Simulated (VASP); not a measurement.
# MgTe (F-43m) in VASP: single point with LDA

Aim: the single point of MgTe with LDA.

All numbers are computed with VASP 6.6.1; they aren't measurements. Logs are shortened: lines on timing, memory, paths and dates and some standing lists are left out, and cuts for length are marked.

## 1. The cell of the first run

The structure is cubic, space group F-43m (No. 216). The conventional cell has a = 6.380 Å, b = 6.380 Å, c = 6.380 Å, α = 90.00°, β = 90.00°, γ = 90.00°. Within 3.6 Å of Mg (site symmetry -43m) lie 4 Te at 2.76 Å. Te (site symmetry -43m) has 4 Mg at 2.76 Å within 3.6 Å.

## 2. Single point, LDA

Contents of INCAR:

```
ALGO     = Normal         # electronic algorithm
EDIFF    = 1E-6           # SCF threshold, eV
ENCUT    = 600            # plane-wave cutoff, eV
GGA_COMPAT= False        
ISIF     = 2              # what is computed and relaxed
ISMEAR   = 0              # smearing method
LASPH    = True           # aspherical terms in the spheres
LCHARG   = False          # write CHGCAR
LREAL    = False          # projectors in reciprocal space
LWAVE    = False          # write WAVECAR
NBANDS   = 16             # bands
NELM     = 120            # most SCF steps
PREC     = Accurate       # precision mode
SIGMA    = 0.01           # smearing width, eV
```

Contents of KPOINTS:

```
k-points
0
Gamma
  6 6 4
```

Contents of POSCAR:

```
MgTe
1.0
    4.5113412640      0.0000000000      0.0000000000
    0.0000000000      4.5113412640      0.0000000000
    0.0000000000      0.0000000000      6.3800000000
Mg Te
2 2
Direct
    0.0000000000      0.0000000000      0.0000000000
    0.5000000000      0.5000000000      0.5000000000
    0.5000000000      0.0000000000      0.2500000000
    0.0000000000      0.5000000000      0.7500000000
```

Potentials or basis: VASP PAW LDA potentials, release 64 (Mg, Te).

The run is started by

```sh
> cat potpaw_LDA.64/Mg/POTCAR potpaw_LDA.64/Te/POTCAR > POTCAR
> mpirun -np 1 vasp_std > vasp.out
```

OUTCAR:

```text
EDIFF = 1E-6
   ENCUT = 600
   ISIF = 2
   ISMEAR = 0
   LASPH = True
   LREAL = False
   NELM = 120
   PREC = Accurate

 ion  position               nearest neighbor table
   1  0.000  0.000  0.000-   3 2.76   4 2.76   4 2.76   3 2.76
   2  0.500  0.500  0.500-   3 2.76   4 2.76   3 2.76   4 2.76
   3  0.500  0.000  0.250-   1 2.76   2 2.76   2 2.76   1 2.76
   4  0.000  0.500  0.750-   1 2.76   2 2.76   1 2.76   2 2.76

  LATTYP: Found a simple tetragonal cell.
 ALAT       =     4.5113412640
 C/A-ratio  =     1.4142135624

  Lattice vectors:

 A1 = (   4.5113412640,   0.0000000000,   0.0000000000)
 A2 = (   0.0000000000,   4.5113412640,   0.0000000000)
 A3 = (   0.0000000000,   0.0000000000,   6.3800000000)

Analysis of symmetry for initial positions (statically):
=====================================================================
 Subroutine PRICEL returns following result:

  LATTYP: Found a face centered cubic cell.
 ALAT       =     6.3800000000

  Lattice vectors:

 A1 = (  -2.2556706320,  -2.2556706320,  -3.1900000000)
 A2 = (   2.2556706320,  -2.2556706320,  -3.1900000000)
 A3 = (   0.0000000000,  -4.5113412640,  -0.0000000000)

   2 primitive cells build up your supercell.

 Routine SETGRP: Setting up the symmetry group for a
 simple tetragonal supercell.

 Subroutine GETGRP returns: Found  8 space group operations
 (whereof  8 operations were pure point group operations)
 out of a pool of 16 trial point group operations.

The static configuration has the point symmetry D_2d.

Analysis of symmetry for dynamics (positions and initial velocities):
=====================================================================
 Subroutine PRICEL returns following result:

  LATTYP: Found a face centered cubic cell.
 ALAT       =     6.3800000000

  Lattice vectors:

 A1 = (  -2.2556706320,  -2.2556706320,  -3.1900000000)
 A2 = (   2.2556706320,  -2.2556706320,  -3.1900000000)
 A3 = (   0.0000000000,  -4.5113412640,  -0.0000000000)

   2 primitive cells build up your supercell.

 Routine SETGRP: Setting up the symmetry group for a
 simple tetragonal supercell.

 Subroutine GETGRP returns: Found  8 space group operations
 (whereof  8 operations were pure point group operations)
 out of a pool of 16 trial point group operations.

The dynamic configuration has the point symmetry D_2d.

 Subroutine INISYM returns: Found  8 space group operations
 (whereof  8 operations are pure point group operations),
 and found     2 'primitive' translations

----------------------------------------------------------------------------------------

                                     Primitive cell

  volume of cell :      64.9235

  direct lattice vectors                    reciprocal lattice vectors
    -2.255670632 -2.255670632 -3.190000000    -0.221663568  0.000000000 -0.156739812
     2.255670632 -2.255670632 -3.190000000     0.221663568  0.000000000 -0.156739812
     0.000000000 -4.511341264 -0.000000000     0.000000000 -0.221663568  0.156739812

  length of vectors
     4.511341264  4.511341264  4.511341264     0.271481318  0.271481318  0.271481318

  position of ions in fractional coordinates (direct lattice)
     0.000000000  0.000000000  0.000000000
     0.250000000  0.250000000  0.250000000

  ion indices of the primitive-cell ions
   primitive index   ion index
                 1           1
                 2           3

----------------------------------------------------------------------------------------

 KPOINTS: k-points

Automatic generation of k-mesh.
 Grid dimensions read from file:
 generate k-points for:    6    6    4

 Generating k-lattice:

  Cartesian coordinates                     Fractional coordinates (reciprocal lattice)
     0.036943928  0.000000000  0.000000000     0.166666667  0.000000000  0.000000000
     0.000000000  0.036943928  0.000000000     0.000000000  0.166666667  0.000000000
     0.000000000  0.000000000  0.039184953     0.000000000  0.000000000  0.250000000

  Length of vectors
     0.036943928  0.036943928  0.039184953

  Shift w.r.t. Gamma in fractional coordinates (k-lattice)
     0.000000000  0.000000000  0.000000000

 Subroutine IBZKPT returns following result:
 ===========================================

 Found     30 irreducible k-points:

 Following reciprocal coordinates:
            Coordinates               Weight
  0.000000  0.000000  0.000000      1.000000
  0.166667  0.000000  0.000000      4.000000
  0.333333  0.000000  0.000000      4.000000
  0.500000  0.000000  0.000000      2.000000
  0.166667  0.166667  0.000000      4.000000
  0.333333  0.166667  0.000000      8.000000
[... 16 lines left out ...]
  0.333333  0.000000  0.500000      4.000000
  0.500000  0.000000  0.500000      2.000000
 [... further k-points ...]
   k-points           NKPTS =     30   k-points in BZ     NKDIM =     30   number of bands    NBANDS=     16
   number of dos      NEDOS =    301   number of ions     NIONS =      4
   total plane-waves  NPLWV =  69984
   dimension x,y,z NGX =    36 NGY =   36 NGZ =   54
   dimension x,y,z NGXF=    72 NGYF=   72 NGZF=  108
   ions per type =               2   2
   NGX,Y,Z   is equivalent  to a cutoff of  13.27, 13.27, 14.07 a.u.
   NGXF,Y,Z  is equivalent  to a cutoff of  26.53, 26.53, 28.14 a.u.
 SYSTEM =  unknown system
   PREC   = accura    normal or accurate (medium, high low for compatibility)
   ISTART =      0    job   : 0-new  1-cont  2-samecut
   ICHARG =      2    charge: 1-file 2-atom 10-const
   ISPIN  =      1    spin polarized calculation?
   LNONCOLLINEAR =      F non collinear calculations
   LSORBIT =      F    spin-orbit coupling
   LASPH  =      T    aspherical Exc in radial PAW
   ENCUT  =  600.0 eV  44.10 Ry    6.64 a.u.   9.01  9.01 12.74*2*pi/ulx,y,z
   NELM   =    120;   NELMIN=  2; NELMDL= -5     # of ELM steps
   EDIFF  = 0.1E-05   stopping-criterion for ELM
   LREAL  =      F    real-space projection
   EDIFFG = 0.1E-04   stopping-criterion for IOM
   NSW    =      0    number of steps for IOM
   IBRION =     -1    ionic relax: 0-MD 1-quasi-New 2-CG
   NFREE  =      0    steps in history (QN), initial steepest desc. (CG)
   ISIF   =      2    stress and relaxation
   ISYM   =      2    0-nonsym 1-usesym 2-fastsym
   POTIM  = 0.5000    time-step for ionic-motion
   TEBEG  =    0.0;   TEEND  =   0.0 temperature during run
   PSTRESS=    0.0 pullay stress
   NELECT =      16.0000    total number of electrons
   NUPDOWN=      -1.0000    fix difference up-down
   EMIN   =  10.00;   EMAX   =-10.00  energy-range for DOS
   EFERMI =   0.00;   METHOD = LEGACY
   ISMEAR =     0;   SIGMA  =   0.01  broadening in eV -4-tet -1-fermi 0-gaus
   EFERMI_NEDOS =   21; number of points for ismear=-14 and -15
   IALGO  =     38    algorithm
   IMIX   =      4    mixing-type and parameters
     AMIX     =   0.40;   BMIX     =  1.00
     AMIX_MAG =   1.60;   BMIX_MAG =  1.00
  volume/ion in A,a.u.               =      32.46       219.06
  Fermi-wavevector in a.u.,A,eV,Ry     =   0.814650  1.539464  9.029559  0.663654
  Thomas-Fermi vector in A             =   1.924595
   LORBIT       =      0    0 simple, 1 ext, 2 COOP (PROOUT), +10 PAW based schemes
   GGA     = CA    functional components
   LHFCALC =     F    Hartree Fock is set to
   AEXX    =    0.0000 exact exchange contribution
   IVDW    =     0    specifies the selected vdW correction
   LEPSILON=     F    determine dielectric tensor
   LRPA    =     F    only Hartree local field effects (RPA)
 non-spin polarized calculation
 Gauss-broadening in eV      SIGMA  =   0.01
  energy-cutoff  :      600.00
  volume of cell :      129.85
 maximum number of plane-waves:      4400
   NGX = 19   NGY = 19   NGZ = 25

 number of electron      16.0000000 magnetization

 Free energy of the ion-electron system (eV)
  ---------------------------------------------------
  ext. energy  EPLUGINS =         0.00000000
  ---------------------------------------------------
  free energy    TOTEN  =       -14.61197143 eV

  energy without entropy =      -14.61197143  energy(sigma->0) =      -14.61197143

 E-fermi :   2.0995     XC(G=0):  -8.2822

 val. band max:        1.9956210583   @ k =   0.0000   0.0000   0.0000
 cond. band min:       4.3764656389   @ k =   0.0000   0.0000   0.0000
 fundamental gap:      2.3808445807
 Fermi energy:         2.0995073108

 k-point     1 :       0.0000    0.0000    0.0000
  band No.  band energies     occupation
      1      -8.3788      2.00000
      2      -7.5191      2.00000
      3      -1.2084      2.00000
      4       0.7412      2.00000
      5       0.7412      2.00000
      6       1.9955      2.00000
[... 8 lines left out ...]
     15      10.6116      0.00000
     16      10.6121      0.00000

 k-point     2 :       0.1667    0.0000    0.0000
  band No.  band energies     occupation
      1      -8.2837      2.00000
      2      -7.5199      2.00000
      3      -1.0755      2.00000
      4       0.2360      2.00000
      5       0.8521      2.00000
      6       1.1158      2.00000
[... 8 lines left out ...]
     15       9.7351      0.00000
     16      10.2621      0.00000

 k-point     3 :       0.3333    0.0000    0.0000
  band No.  band energies     occupation
      1      -8.0374      2.00000
      2      -7.5718      2.00000
      3      -0.8646      2.00000
      4      -0.1821      2.00000
      5      -0.0565      2.00000
      6       1.1162      2.00000
[... 8 lines left out ...]
     15       9.1499      0.00000
     16       9.2042      0.00000

 k-point     4 :       0.5000    0.0000    0.0000
  band No.  band energies     occupation
      1      -7.7547      2.00000
      2      -7.7547      2.00000
      3      -0.7370      2.00000
      4      -0.7370      2.00000
      5       0.3351      2.00000
      6       0.3351      2.00000
[... 8 lines left out ...]
     15       8.4056      0.00000
     16       8.4056      0.00000
[... 324 lines left out ...]
 k-point    22 :       0.1667    0.0000    0.5000
  band No.  band energies     occupation
      1      -7.9312      2.00000
      2      -7.9312      2.00000
      3      -0.3832      2.00000
      4      -0.3832      2.00000
      5       1.2491      2.00000
      6       1.2491      2.00000
[... 8 lines left out ...]
     15       8.5833      0.00000
     16       8.5833      0.00000

 k-point    23 :       0.3333    0.0000    0.5000
  band No.  band energies     occupation
      1      -7.8055      2.00000
      2      -7.8055      2.00000
      3      -1.0865      2.00000
      4      -1.0865      2.00000
      5       1.4159      2.00000
      6       1.4159      2.00000
[... 8 lines left out ...]
     15       9.0375      0.00000
     16       9.0375      0.00000

 k-point    24 :       0.5000    0.0000    0.5000
  band No.  band energies     occupation
      1      -7.7380      2.00000
      2      -7.7380      2.00000
      3      -1.4048      2.00000
      4      -1.4048      2.00000
      5       1.5541      2.00000
      6       1.5541      2.00000
[... 8 lines left out ...]
     15       9.2255      0.00000
     16       9.2255      0.00000

 [... further k-points ...]
[... 5 lines left out ...]
  --------------------------------------------------------------------------------------
  -------------------------------------------------------------------------------------
  Total       -0.1809477     -0.1809477     -0.1944781      0.0000000      0.0000000     -0.0000000
  in kB       -2.2327063     -2.2327063     -2.3996575      0.0000000      0.0000000     -0.0000000
  external PRESSURE =      -2.2883567 kB  Pullay stress =       0.0000000 kB

 VOLUME and BASIS-vectors are now :
 -----------------------------------------------------------------------------
  energy-cutoff  :      600.00
  volume of cell :      129.85
      direct lattice vectors                 reciprocal lattice vectors
     4.511341264  0.000000000  0.000000000     0.221663568  0.000000000  0.000000000
     0.000000000  4.511341264  0.000000000     0.000000000  0.221663568  0.000000000
     0.000000000  0.000000000  6.380000000     0.000000000  0.000000000  0.156739812

 POSITION                                       TOTAL-FORCE (eV/Angst)
 -----------------------------------------------------------------------------------
      0.00000      0.00000      0.00000        -0.000000      0.000000     -0.000000
      2.25567      2.25567      3.19000         0.000000      0.000000     -0.000000
      2.25567      0.00000      1.59500        -0.000000     -0.000000     -0.000000
      0.00000      2.25567      4.78500        -0.000000     -0.000000      0.000000
 -----------------------------------------------------------------------------------
    total drift:                               -0.000000     -0.000000      0.000000

  FREE ENERGIE OF THE ION-ELECTRON SYSTEM (eV)
  ---------------------------------------------------
  free  energy   TOTEN  =       -14.6119714310 eV

  energy  without entropy=      -14.6119714310  energy(sigma->0) =      -14.61197143
```

It took 36 s on 1 thread of Intel Xeon Platinum 8375C at 2.90GHz (Ice Lake), shared host; peak memory 0.25 GiB.

What came out:

| Property | Result |
| --- | --- |
| Free energy | -14.6120 eV |
| Pressure | -0.2 GPa |
| Band gap on the k mesh | 2.38 eV |

Caveat: spin-orbit coupling is left out, which moves the levels of the heavy elements.
